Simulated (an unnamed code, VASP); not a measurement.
# Cross-check of Ta20F (Ta(100)-p(2x2)-F, top site) between VASP and the unnamed code

One calculation is typed for both programs; each brings its own data sets. How far apart do they land? Of the first pair: The structure shown is the start of the unnamed-code relaxation below; VASP solves that cell, so the two are compared at the walk's first step.

Program: the unnamed code. Level of theory: plane waves, with VASP 6.6.1 beside it; PBE. Results are calculated unless marked as measured.

**1. The structure**

The cell holds 21 atoms: 20 Ta and 1 F. Its edges and angles: a = 6.620 Å, b = 6.620 Å, c = 25.935 Å, α = 90.0°, β = 90.0°, γ = 90.0°. Vacuum lies along c.

**2. The unnamed code: relaxation, PBE**

The unnamed code runs on its default PAW (the set named soft_2) files.

The two programs are compared at the cell with which this relaxation starts, whose forces are those of its first step.

The input, input.yaml:

```yaml
crystal:
  lattice:
    - [6.62, 0.0, 0.0]
    - [0.0, 6.62, 0.0]
    - [0.0, 0.0, 25.9349548592]
  atoms:
    - { symbol: Ta, position: [0.0, 0.0, 0.3277430035] }
    - { symbol: Ta, position: [0.0, 0.5, 0.3277430035] }
    - { symbol: Ta, position: [0.5, 0.0, 0.3277430035] }
    - { symbol: Ta, position: [0.5, 0.5, 0.3277430035] }
    - { symbol: Ta, position: [0.25, 0.25, 0.3915564941] }
    - { symbol: Ta, position: [0.25, 0.75, 0.3915564941] }
    - { symbol: Ta, position: [0.75, 0.25, 0.3915564941] }
    - { symbol: Ta, position: [0.75, 0.75, 0.3915564941] }
    - { symbol: Ta, position: [0.0, 0.0, 0.4553699848] }
    - { symbol: Ta, position: [0.0, 0.5, 0.4553699848] }
    - { symbol: Ta, position: [0.5, 0.0, 0.4553699848] }
    - { symbol: Ta, position: [0.5, 0.5, 0.4553699848] }
    - { symbol: Ta, position: [0.25, 0.25, 0.5191834755] }
    - { symbol: Ta, position: [0.25, 0.75, 0.5191834755] }
    - { symbol: Ta, position: [0.75, 0.25, 0.5191834755] }
    - { symbol: Ta, position: [0.75, 0.75, 0.5191834755] }
    - { symbol: Ta, position: [0.0, 0.0, 0.5829969661] }
    - { symbol: Ta, position: [0.0, 0.5, 0.5829969661] }
    - { symbol: Ta, position: [0.5, 0.0, 0.5829969661] }
    - { symbol: Ta, position: [0.5, 0.5, 0.5829969661] }
    - { symbol: F, position: [0.0, 0.0, 0.6722569965] }
kpoints:
  mp_grid: { grid: [4, 4, 1] }
hamiltonian:
  xc: pbe
scf:
  occupations: { method: fermi_dirac, width: 0.1 }
  convergence: { dr2_threshold: 1.0e-08 }
efield:
  axis: 3
  dipole_correction: true
  ramp_position: 0.97
  ramp_width: 0.06
relax:
  f_tol: 0.015
  max_steps: 90
  constraints: [{ sites: [0, 1, 2, 3, 4, 5, 6, 7] }]
output:
  write_potential: true
  write_density: true
  volumetric_format: npy
```

On the command line:

```
dft run input.yaml --threads 4 --pin off --max-ram 6144MiB --backend cpu --events-out ev --progress --plain --runs-dir out
```

Numbers of over 12 decimals in the logs are rounded to 6 here.

The program printed:

```text
Engine: dft, aarch64-unknown-linux-gnu
Pseudopotentials: kind: paw
Pseudopotential: Ta, paw, valence charge 13, recommended cutoff 420 eV (normal), Ta.paw
Pseudopotential: F, paw, valence charge 7, recommended cutoff 420 eV (normal), F.paw
Functional definition: PBE
  parameter kappa = 0.804
  parameter beta = 0.066725
  exchange = pbe_x(kappa = kappa, mu = beta*pi^2/3)
  correlation = pbe_c(beta = beta)
Crystal: 21 atoms, lattice volume = 1136.584 Å³
Basis set: ecut = 420 eV, 22119 PW (Γ), exchange–correlation on 90×90×360 points (8 copies of the dense FFT grid, shifted against one another)
Bands: 161, of which v1, the nominal top of the filled ones, is band 134 counted from 1 (133 counted from 0)
Symmetry: 8 space group operations
Space group: P4mm (ITA 99), of the structure as read, at distance tolerance 1.0e-4 Å
k-points: 6 of 16
Non-local potential: Ta, projectors of the file, l = 0: 3, l = 1: 2, l = 2: 2, l = 3: 1
Non-local potential: F, projectors of the file, l = 0: 2, l = 1: 2, l = 2: 1
PAW form: soft (Blöchl's): semilocal exchange-correlation on the pseudo side does not see the compensation charge
PAW one-centre angular grid: Ta, 590 points (default); XC on 64 Gauss nodes
PAW one-centre angular grid: F, 110 points (default); XC on 64 Gauss nodes
Initial density: superposition of atomic densities (neutral atoms: chi_scale 0, normalization atom), corrected by the library's trained network
Initial wavefunctions: pseudopotential atomic-orbital guess
Functional: x = pbe(κ = 0.804, μ = 0.219515), c = pbe(β = 0.066725)
SCF iter   1: F=—  HF=-199440.367561 eV  |F-HF|=—  |Δ(HF+E_count)|=         —  Δρ=9.35e-3  dr2=1.70e1  ethr=1.77e-3  p=-0.403 e·Å  D=-6.41e-2 V/Å  ΔV_dip=1.66 eV  dr2_dipole=1.88e0  V_vac-E_F(+/−)=5.68/4.02 eV  ⟨swp⟩=11.5  Hψ=5082  notcnv=0
efield: sawtooth ramp at fractional position 0.9700 (set: `efield.ramp_position`, or a place that a band, a saddle search or an elastic batch's reference lends), width 0.0600; the density the first Hamiltonian is built on has a dipole p = -0.403 e·Å; the dipole correction subtracts the counter field D = -6.41e-2 V/Å, which shifts the + side's vacuum level by +1.66 eV against the − side's; the planar-averaged density in the ramp window peaks in size at 4.7e-5 e/Å³
preconditioner: auto → LDOS  [metal: Δε(μ)=0.024 eV  Ē_g=3.488 eV  σ=0.100 eV  W_gap=0.06  n_scr=188 (ndim 8)  ℏωp=11.3 eV  f_vac=0.578  D(μ)=21.59/eV (n_scr^D=110)  β→1.0]
SCF iter   2: F=—  HF=-199439.917725 eV  |F-HF|=—  |Δ(HF+E_count)|=   4.50e-1  Δρ=6.04e-3  dr2=5.05e0  ethr=1.77e-3  p=-0.229 e·Å  D=-3.65e-2 V/Å  ΔV_dip=0.95 eV  dr2_dipole=5.43e-1  V_vac-E_F(+/−)=4.86/3.92 eV  ⟨swp⟩=4.5  Hψ=1586  notcnv=0
SCF iter   3: F=—  HF=-199439.738177 eV  |F-HF|=—  |Δ(HF+E_count)|=   1.80e-1  Δρ=9.73e-4  dr2=1.05e-1  ethr=1.77e-3  p=-0.317 e·Å  D=-5.05e-2 V/Å  ΔV_dip=1.31 eV  dr2_dipole=3.65e-2  V_vac-E_F(+/−)=5.25/3.94 eV  ⟨swp⟩=3.3  Hψ=1687  notcnv=0
SCF iter   4: F=—  HF=-199439.742991 eV  |F-HF|=—  |Δ(HF+E_count)|=   4.81e-3  Δρ=4.15e-4  dr2=1.38e-2  ethr=3.93e-5  p=-0.301 e·Å  D=-4.79e-2 V/Å  ΔV_dip=1.24 eV  dr2_dipole=9.63e-4  V_vac-E_F(+/−)=5.19/3.95 eV  ⟨swp⟩=2.5  Hψ=1327  notcnv=0
SCF iter   5: F=—  HF=-199439.742780 eV  |F-HF|=—  |Δ(HF+E_count)|=   2.11e-4  Δρ=1.98e-4  dr2=5.16e-4  ethr=5.16e-6  p=-0.298 e·Å  D=-4.75e-2 V/Å  ΔV_dip=1.23 eV  dr2_dipole=7.43e-7  V_vac-E_F(+/−)=5.18/3.95 eV  ⟨swp⟩=2.0  Hψ=1283  notcnv=0
SCF iter   6: F=—  HF=-199439.742832 eV  |F-HF|=—  |Δ(HF+E_count)|=   5.27e-5  Δρ=1.06e-4  dr2=2.23e-4  ethr=1.93e-7  p=-0.296 e·Å  D=-4.72e-2 V/Å  ΔV_dip=1.22 eV  dr2_dipole=3.71e-6  V_vac-E_F(+/−)=5.18/3.95 eV  ⟨swp⟩=3.0  Hψ=1420  notcnv=0
SCF iter   7: F=—  HF=-199439.742796 eV  |F-HF|=—  |Δ(HF+E_count)|=   3.64e-5  Δρ=2.38e-5  dr2=2.06e-5  ethr=8.36e-8  p=-0.296 e·Å  D=-4.71e-2 V/Å  ΔV_dip=1.22 eV  dr2_dipole=1.21e-6  V_vac-E_F(+/−)=5.18/3.96 eV  ⟨swp⟩=2.5  Hψ=1246  notcnv=0
SCF iter   8: F=—  HF=-199439.742521 eV  |F-HF|=—  |Δ(HF+E_count)|=   2.75e-4  Δρ=8.23e-6  dr2=3.35e-6  ethr=7.70e-9  p=-0.295 e·Å  D=-4.70e-2 V/Å  ΔV_dip=1.22 eV  dr2_dipole=4.63e-7  V_vac-E_F(+/−)=5.18/3.96 eV  ⟨swp⟩=2.5  Hψ=1690  notcnv=0
SCF iter   9: F=—  HF=-199439.742521 eV  |F-HF|=—  |Δ(HF+E_count)|=   9.64e-8  Δρ=2.07e-6  dr2=1.31e-7  ethr=1.25e-9  p=-0.295 e·Å  D=-4.70e-2 V/Å  ΔV_dip=1.22 eV  dr2_dipole=2.27e-8  V_vac-E_F(+/−)=5.18/3.96 eV  ⟨swp⟩=2.2  Hψ=1476  notcnv=0
SCF iter  10: F=—  HF=-199439.742521 eV  |F-HF|=—  |Δ(HF+E_count)|=   1.07e-7  Δρ=8.11e-7  dr2=1.33e-8  ethr=4.92e-11  p=-0.295 e·Å  D=-4.69e-2 V/Å  ΔV_dip=1.22 eV  dr2_dipole=1.08e-9  V_vac-E_F(+/−)=5.18/3.96 eV  ⟨swp⟩=3.7  Hψ=2051  notcnv=0
[...]
atom  12  Ta    -0.00000000     0.00000000    -0.00225663
  atom  13  Ta     0.00015040     0.00015040     0.00135023
  atom  14  Ta     0.00015040    -0.00015040     0.00135023
  atom  15  Ta    -0.00015040     0.00015040     0.00135023
  atom  16  Ta    -0.00015040    -0.00015040     0.00135023
  atom  17  Ta    -0.00000000     0.00000000    -0.00026188
  atom  18  Ta    -0.00000000     0.00000000     0.00043227
  atom  19  Ta     0.00000000     0.00000000     0.00043227
  atom  20  Ta    -0.00000000     0.00000000     0.00168100
  atom  21  F      0.00000000     0.00000000     0.00143172
  max |Σ_I F_I| component: 3.67e-5 eV/Å
--- Band table (eV; the first three rows and the last of 6) ---
  k-point 0: bands = [... 130 lower, 3.4022, 3.4022, 3.8363, 3.8363, 3.9279, 3.9279, 4.0113, 4.0660, ... 23 higher]
  k-point 1: bands = [... 130 lower, 3.3796, 3.3829, 3.4701, 3.4966, 3.5455, 3.6561, 3.8901, 3.8947, ... 23 higher]
  k-point 2: bands = [... 130 lower, 3.1707, 3.2374, 3.3538, 3.4237, 3.4454, 3.4811, 3.5614, 3.6781, ... 23 higher]
  k-point 5: bands = [... 130 lower, 2.5039, 2.5395, 2.6080, 2.6201, 2.6201, 2.6761, 3.5999, 3.8042, ... 23 higher]
--- Relaxed structure (6 steps of the walk, 5 accepted, 0 SCFs on fresh bases) ---
  F+E_penalty+E_count = -199441.28522503 eV   max|allowed force component| = 2.257e-3 eV/Å
  atoms:
    - { symbol: Ta, position: [0.0, 0.0, 0.327743] }
    - { symbol: Ta, position: [0.0, 0.500000, 0.327743] }
    - { symbol: Ta, position: [0.500000, 0.0, 0.327743] }
    - { symbol: Ta, position: [0.500000, 0.500000, 0.327743] }
    - { symbol: Ta, position: [0.250000, 0.250000, 0.391556] }
    - { symbol: Ta, position: [0.250000, 0.750000, 0.391556] }
    - { symbol: Ta, position: [0.750000, 0.250000, 0.391556] }
    - { symbol: Ta, position: [0.750000, 0.750000, 0.391556] }
    - { symbol: Ta, position: [0, 0.0, 0.455499] }
    - { symbol: Ta, position: [0, 0.500000, 0.456099] }
    - { symbol: Ta, position: [0.500000, 0.0, 0.456099] }
    - { symbol: Ta, position: [0.500000, 0.500000, 0.455597] }
    - { symbol: Ta, position: [0.247968, 0.247968, 0.521323] }
    - { symbol: Ta, position: [0.247968, 0.752032, 0.521323] }
    - { symbol: Ta, position: [0.752032, 0.247968, 0.521323] }
    - { symbol: Ta, position: [0.752032, 0.752032, 0.521323] }
    - { symbol: Ta, position: [0, 0.0, 0.586289] }
    - { symbol: Ta, position: [0, 0.500000, 0.575881] }
    - { symbol: Ta, position: [0.500000, 0.0, 0.575881] }
    - { symbol: Ta, position: [0.500000, 0.500000, 0.574299] }
    - { symbol: F, position: [0, 0.0, 0.659984] }
```

It took 6.1 min on 4 threads of Arm Neoverse N1, shared host; peak memory 3.4 GiB.

The column dr2 measures how far the density is from self-consistency, as an energy; F and HF (Harris–Foulkes) agree once it is small.

[end of part 1 of 3]

[Lines on the potential files, build, host, timing and source positions are cut from VASP's logs without a mark.]

[Logs are printed without paths, hosts, clocks, repeated set-up lines and the standing remarks that a program may print on its own settings, such as how far it seeks lower states.]

[Hosts, paths, dates, database ids (printed as entryN), source tags and the programs' standing remarks are cut or masked in the printed files.]

[VASP runs that did not converge can be left out without a line of their own.]
